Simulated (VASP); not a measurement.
Given:

```
CELL_PARAMETERS angstrom
      3.94786     0.00000     0.00000
      0.00000     3.94786     0.00000
      0.00000     0.00000     3.94786
ATOMIC_POSITIONS crystal
  Na 0.00000 0.00000 0.00000
  Ta 0.50000 0.50000 0.50000
  O  0.50000 0.00000 0.50000
  O  0.00000 0.50000 0.50000
  O  0.50000 0.50000 0.00000
```

All values below come from r2SCAN meta-GGA, VASP's PBE PAW potentials (set 64) (plane waves; VASP). Settings: 520 eV cut-off, 6×6×6 Γ-centred mesh, tetrahedra with Blöchl corrections, potentials Na_pv Ta_pv O.

Unless said otherwise, spin-orbit coupling is left out, though it shifts the bands of the heavy elements here.

Question: Give the energies of bands 10 to 21 at the high-symmetry points, in eV from the valence-band maximum.

Answer: 
```tsv
band	Γ	X	M	R
10	-2.79	-5.78	-5.78	-5.77
11	-2.79	-2.86	-5.73	-5.77
12	-2.79	-2.86	-4.92	-5.66
13	-1.12	-2.54	-2.83	-4.75
14	-1.12	-2.33	-2.83	-4.75
15	-1.12	-2.33	-1.92	-4.75
16	-0.78	-1.49	-1.92	0.00
17	-0.78	-0.87	-1.70	0.00
18	-0.78	-0.87	-0.02	0.00
19	2.76	2.86	5.68	7.16
20	2.76	5.63	5.68	7.16
21	2.76	5.63	7.12	7.16
```

The gap is indirect, 2.76 eV, from the valence maximum at R to the conduction minimum at Γ.

The structure comes from a computed database's NaTaO3 entry (Pm-3m); how it stands against other phases isn't given here. The cell was not relaxed at this level.
